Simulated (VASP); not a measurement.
Computed with PW91 GGA, VASP's PBE PAW potentials (set 64) (plane waves; VASP).

Input for VASP

File KPOINTS:
```
kpoints
0
Gamma
7 7 7
0 0 0
```

**POSCAR**
```
TlBr
1
    4.0343698356     0.0000000000     0.0000000000
    0.0000000000     4.0343698356     0.0000000000
    0.0000000000     0.0000000000     4.0343698356
Tl Br
1 1
Direct
  0.0000000000   0.0000000000   0.0000000000
  0.5000000000   0.5000000000   0.5000000000
```

### INCAR
```
SYSTEM = TlBr
PREC = Accurate
ENCUT = 520
EDIFF = 1E-7
NELM = 100
ALGO = Normal
LREAL = .FALSE.
LASPH = .TRUE.
ISMEAR = -5
GGA = 91
LMAXMIX = 4
LWAVE = .FALSE.
LCHARG = .TRUE.
LORBIT = 11
NEDOS = 601
ISIF = 2
```

POTCAR, in this order: Tl_d Br (PBE.64 set). Program: vasp_std.

The resulting files:

### OSZICAR
```
       N       E                     dE             d eps       ncg     rms          rms(c)
DAV:   1     0.100845645321E+03    0.10085E+03   -0.98950E+03   568   0.125E+03
DAV:   2    -0.168287606220E+01   -0.10253E+03   -0.10033E+03   698   0.253E+02
DAV:   3    -0.588824930987E+01   -0.42054E+01   -0.41968E+01   626   0.455E+01
DAV:   4    -0.591245836252E+01   -0.24209E-01   -0.24208E-01   680   0.423E+00
DAV:   5    -0.591270316664E+01   -0.24480E-03   -0.24480E-03   596   0.409E-01    0.245E+00
DAV:   6    -0.562914655965E+01    0.28356E+00   -0.51246E-01   614   0.432E+00    0.142E+00
DAV:   7    -0.560075578732E+01    0.28391E-01   -0.16901E-01   596   0.212E+00    0.858E-01
DAV:   8    -0.560149606807E+01   -0.74028E-03   -0.20493E-02   578   0.104E+00    0.137E-01
DAV:   9    -0.560116503452E+01    0.33103E-03   -0.19045E-03   674   0.258E-01    0.793E-02
DAV:  10    -0.560132277442E+01   -0.15774E-03   -0.45792E-04   578   0.116E-01    0.274E-02
DAV:  11    -0.560131599616E+01    0.67783E-05   -0.42460E-05   632   0.484E-02    0.749E-03
DAV:  12    -0.560131668885E+01   -0.69270E-06   -0.29671E-06   614   0.122E-02    0.253E-03
DAV:  13    -0.560131677691E+01   -0.88055E-07   -0.31824E-07   624   0.432E-03
   1 F= -.56013168E+01 E0= -.56013168E+01  d E =0.000000E+00
```

OUTCAR:
```
------------------------ aborting loop because EDIFF is reached ----------------------------------------
  FORCE on cell =-STRESS in cart. coord.  units (eV):
  Direction    XX          YY          ZZ          XY          YZ          ZX
  --------------------------------------------------------------------------------------
  Total        0.0158030      0.0158030      0.0158030     -0.0000000     -0.0000000     -0.0000000
  in kB        0.3855873      0.3855873      0.3855873     -0.0000000     -0.0000000     -0.0000000
  external PRESSURE =       0.3855873 kB  Pullay stress =       0.0000000 kB
  volume of cell :       65.66
      direct lattice vectors                 reciprocal lattice vectors
     4.034369836  0.000000000  0.000000000     0.247870186  0.000000000  0.000000000
     0.000000000  4.034369836  0.000000000     0.000000000  0.247870186  0.000000000
     0.000000000  0.000000000  4.034369836     0.000000000  0.000000000  0.247870186
  FREE ENERGIE OF THE ION-ELECTRON SYSTEM (eV)
  ---------------------------------------------------
  free  energy   TOTEN  =        -5.6013167769 eV

  energy  without entropy=       -5.6013167769  energy(sigma->0) =       -5.60131678

 total charge

# of ion       s       p       d       tot
------------------------------------------
    1        1.312   0.123   9.667  11.101
    2        1.618   3.222   0.006   4.846
--------------------------------------------------
tot          2.930   3.344   9.673  15.947
```
(Selected blocks of OUTCAR.)

The compound is TlBr in the CsCl type structure. It was relaxed first.
